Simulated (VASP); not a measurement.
Calculation: modified Becke-Johnson potential (mBJ), VASP's PBE PAW potentials (set 64) (plane waves; VASP).

VASP ran on this input.

POSCAR:
```
GaP
5.4501680
  0.6987279173   0.0000000000   0.0000000000
  0.0000000000   0.7057857750   0.0000000000
  0.0000000000   0.0000000000   1.0000000068
Ga P
2 2
Cartesian
  0.0000000000   0.0000000000   0.9992895238
  0.3493639586   0.3528928875   0.4992895204
  0.3493639586   0.0000000000   0.2507104847
  0.0000000000   0.3528928875   0.7507104881
```

INCAR:
```
ALGO = Normal
EDIFF = 1E-6
ENCUT = 400
ISIF = 0
ISMEAR = 0
LASPH = .TRUE.
LCHARG = .FALSE.
LMAXMIX = 4
LMIXTAU = .TRUE.
LORBIT = 11
LREAL = .FALSE.
LWAVE = .FALSE.
METAGGA = MBJ
NELM = 200
PREC = Accurate
SIGMA = 0.05
SYSTEM = GaP
```

KPOINTS_OPT:
```
k-points along high-symmetry lines
15
Line-mode
Reciprocal
  0.000000   0.000000   0.000000 ! GAMMA
  0.500000   0.500000   0.000000 ! S

  0.000000   0.000000   0.000000 ! GAMMA
  0.000000   0.000000   0.500000 ! Z

  0.000000   0.000000   0.000000 ! GAMMA
  0.500000   0.000000   0.000000 ! X

  0.000000   0.000000   0.000000 ! GAMMA
  0.000000   0.500000   0.000000 ! Y

  0.000000   0.000000   0.000000 ! GAMMA
  0.500000   0.000000   0.500000 ! U

  0.000000   0.000000   0.000000 ! GAMMA
  0.000000   0.500000   0.500000 ! T

  0.500000   0.500000   0.000000 ! S
  0.500000   0.500000   0.500000 ! R

  0.000000   0.000000   0.500000 ! Z
  0.500000   0.500000   0.500000 ! R
```

KPOINTS:
```
Regular mesh
0
G
6 6 4
0 0 0
```

POTCAR, in this order: Ga_d P (PBE.64 set). Program: vasp_std. Read from the step before: WAVECAR.

Output of the run:

File OUTCAR:
```
 ion  position               nearest neighbor table
   1  0.000  0.000  0.999-   3 2.35   3 2.35   4 2.35   4 2.35
   2  0.500  0.500  0.499-   4 2.35   4 2.35   3 2.35   3 2.35
   3  0.500  0.000  0.251-   1 2.35   1 2.35   2 2.35   2 2.35
   4  0.000  0.500  0.751-   2 2.35   2 2.35   1 2.35   1 2.35
  LATTYP: Found a simple orthorhombic cell.
 ALAT       =     3.8081845354
 B/A-ratio  =     1.0101010101
 C/A-ratio  =     1.4311722518
 Subroutine PRICEL returns following result:
  LATTYP: Found a body centered orthorhombic cell.
 ALAT       =     3.8081845354
 B/A-ratio  =     1.0101010101
 C/A-ratio  =     1.4311722518
 Subroutine GETGRP returns: Found  4 space group operations
The static configuration has the point symmetry C_2v.
The dynamic configuration has the point symmetry C_2v.
 Subroutine INISYM returns: Found  4 space group operations
 Subroutine IBZKPT returns following result:
 Found     48 irreducible k-points:

 Following reciprocal coordinates:
            Coordinates               Weight
  0.000000  0.000000  0.000000      1.000000
  0.166667  0.000000  0.000000      2.000000
  0.333333  0.000000  0.000000      2.000000
  0.500000  0.000000  0.000000      1.000000
  0.000000  0.166667  0.000000      2.000000
  0.166667  0.166667  0.000000      4.000000
  0.333333  0.166667  0.000000      4.000000
  0.500000  0.166667  0.000000      2.000000
  0.000000  0.333333  0.000000      2.000000
  0.166667  0.333333  0.000000      4.000000
  0.333333  0.333333  0.000000      4.000000
  0.500000  0.333333  0.000000      2.000000
  0.000000  0.500000  0.000000      1.000000
  0.166667  0.500000  0.000000      2.000000
  0.333333  0.500000  0.000000      2.000000
  0.500000  0.500000  0.000000      1.000000
  0.000000  0.000000  0.250000      2.000000
...
```

### OSZICAR
```
       N       E                     dE             d eps       ncg     rms          rms(c)
DAV:   1     0.260924564116E+03    0.26092E+03   -0.47978E+00  2772   0.317E+01    0.196E+00
DAV:   2     0.260772361615E+03   -0.15220E+00   -0.29421E+00  2382   0.142E+01    0.471E+00
DAV:   3     0.260917107141E+03    0.14475E+00   -0.14926E-01  2460   0.362E+00    0.422E+00
DAV:   4     0.262109150611E+03    0.11920E+01   -0.17350E-01  2976   0.467E+00    0.242E+00
DAV:   5     0.262576619842E+03    0.46747E+00   -0.13727E-01  2154   0.279E+00    0.154E+00
DAV:   6     0.262942851039E+03    0.36623E+00   -0.32788E-02  2154   0.116E+00    0.761E-01
DAV:   7     0.263129333066E+03    0.18648E+00   -0.70176E-03  2388   0.670E-01    0.283E-01
DAV:   8     0.263117932425E+03   -0.11401E-01   -0.48987E-03  2148   0.495E-01    0.170E-01
DAV:   9     0.262999927778E+03   -0.11800E+00   -0.30658E-03  2238   0.525E-01    0.505E-02
DAV:  10     0.263003376881E+03    0.34491E-02   -0.16224E-04  2470   0.876E-02    0.514E-02
DAV:  11     0.263008729353E+03    0.53525E-02   -0.16009E-05  2042   0.276E-02    0.514E-02
DAV:  12     0.263004852473E+03   -0.38769E-02   -0.18283E-05  2560   0.635E-02    0.573E-02
DAV:  13     0.262980382839E+03   -0.24470E-01   -0.27872E-04  3094   0.250E-01    0.198E-01
DAV:  14     0.262979820114E+03   -0.56272E-03   -0.71773E-05  2308   0.793E-02    0.116E-01
DAV:  15     0.262983226203E+03    0.34061E-02   -0.34252E-05  2466   0.435E-02    0.392E-02
DAV:  16     0.262983324312E+03    0.98109E-04   -0.47089E-06  2394   0.174E-02    0.245E-02
DAV:  17     0.262983341027E+03    0.16715E-04   -0.87445E-07  1278   0.130E-02    0.187E-02
DAV:  18     0.262983202078E+03   -0.13895E-03   -0.20751E-06  1628   0.148E-02    0.426E-03
DAV:  19     0.262983635536E+03    0.43346E-03   -0.77114E-07  1206   0.869E-03    0.852E-04
DAV:  20     0.262983242044E+03   -0.39349E-03   -0.15239E-07  1134   0.344E-03    0.156E-03
DAV:  21     0.262983199167E+03   -0.42877E-04   -0.52489E-08  1104   0.227E-03    0.839E-04
DAV:  22     0.262983148943E+03   -0.50224E-04   -0.19274E-08  1098   0.129E-03    0.454E-04
DAV:  23     0.262983229636E+03    0.80693E-04   -0.88492E-09  1098   0.730E-04    0.289E-04
DAV:  24     0.262983308750E+03    0.79114E-04   -0.44357E-09  1098   0.956E-04    0.256E-04
DAV:  25     0.262983355002E+03    0.46252E-04   -0.33113E-09  1086   0.547E-04    0.111E-04
DAV:  26     0.262983366993E+03    0.11990E-04   -0.98135E-10  1074   0.302E-04    0.145E-04
DAV:  27     0.262983406612E+03    0.39619E-04   -0.49636E-10  1074   0.236E-04    0.554E-05
DAV:  28     0.262983394068E+03   -0.12544E-04   -0.31015E-10  1074   0.166E-04    0.111E-04
DAV:  29     0.262983401319E+03    0.72513E-05   -0.11410E-10  1074   0.924E-05    0.189E-05
DAV:  30     0.262983403291E+03    0.19716E-05   -0.59341E-11  1074   0.671E-05    0.257E-05
DAV:  31     0.262983406774E+03    0.34833E-05   -0.31790E-11  1074   0.510E-05    0.132E-05
DAV:  32     0.262983406473E+03   -0.30070E-06   -0.20176E-11  1074   0.390E-05
   1 F= 0.26298341E+03 E0= 0.26298341E+03  d E =-.144814E-11
       N       E                     dE             ncg
       N       E                     dE             ncg
       N       E                     dE             ncg
```

**OUTCAR**
```
------------------------ aborting loop because EDIFF is reached ----------------------------------------
  volume of cell :       79.84
      direct lattice vectors                 reciprocal lattice vectors
     3.808184535  0.000000000  0.000000000     0.262592317  0.000000000  0.000000000
     0.000000000  3.846651046  0.000000000     0.000000000  0.259966394  0.000000000
     0.000000000  0.000000000  5.450168037     0.000000000  0.000000000  0.183480581
  FREE ENERGIE OF THE ION-ELECTRON SYSTEM (eV)
  ---------------------------------------------------
  free  energy   TOTEN  =       262.9834064732 eV

  energy  without entropy=      262.9834064732  energy(sigma->0) =      262.98340647

     CMBJ =    1.0000

     CMBJA=   -0.0120

     CMBJB=    1.0230

     CMBJE=    0.5000

    CMBJ =    1.2194

 total charge

# of ion       s       p       d       tot
------------------------------------------
    1        0.744   0.724  10.026  11.494
    2        0.744   0.724  10.026  11.494
    3        0.992   1.592   0.000   2.585
    4        0.992   1.592   0.000   2.585
--------------------------------------------------
tot          3.472   4.632  20.052  28.157
```
(Selected blocks of OUTCAR.)

OUTCAR:
```
 val. band max:        4.7149876842   @ k =   0.0000   0.0000   0.0000

 cond. band min:       7.0405714826   @ k =   0.5000   0.5000   0.0000


 Fermi energy:         4.9313371011

 k-point     1 :       0.0000    0.0000    0.0000
  band No.  band energies     occupation
      1     -10.1065      2.00000
      2      -9.9866      2.00000
      3      -9.9860      2.00000
      4      -9.9845      2.00000
      5      -9.9231      2.00000
      6      -9.9191      2.00000
      7      -9.8679      2.00000
      8      -9.8360      2.00000
      9      -9.8358      2.00000
     10      -9.8157      2.00000
     11      -7.6963      2.00000
     12      -4.7954      2.00000
     13      -1.7865      2.00000
     14       2.0519      2.00000
     15       2.1770      2.00000
     16       4.6294      2.00000
     17       4.6299      2.00000
     18       4.7150      2.00000
     19       7.0664      0.00000
     20       7.3689      0.00000
     21       7.7192      0.00000
     22       9.2030      0.00000

 k-point     2 :       0.1667    0.0000    0.0000
  band No.  band energies     occupation
      1     -10.0995      2.00000
      2     -10.0045      2.00000
      3      -9.9798      2.00000
      4      -9.9781      2.00000
      5      -9.9309      2.00000
      6      -9.9231      2.00000
      7      -9.8613      2.00000
      8      -9.8377      2.00000
      9      -9.8345      2.00000
     10      -9.8203      2.00000
     11      -7.4521      2.00000
     12      -4.7648      2.00000
     13      -1.6840      2.00000
     14       1.3759      2.00000
     15       2.2463      2.00000
     16       3.2483      2.00000
     17       4.0488      2.00000
     18       4.5288      2.00000
     19       7.3360      0.00000
     20       8.3502      0.00000
     21       8.9238      0.00000
     22       9.3632      0.00000

 k-point     3 :       0.3333    0.0000    0.0000
  band No.  band energies     occupation
      1     -10.0855      2.00000
...
```

mBJ is a potential without an energy functional, so only the levels count.

The compound is GaP in the zinc blende structure. This cell is bulk, without vacuum, and strained in the plane as a film can be: -1 % along a and +0 % along b. It holds two primitive cells, so its zone is folded: the lowest empty level at Γ comes from an X point of the primitive cell's zone and doesn't give a direct gap. The band edges in OUTCAR are those of the 6 × 6 × 4 mesh. Along the lines, the conduction band's minimum lies at (0.4286, 0.4286, 0), 2.28 eV over the valence band's top.
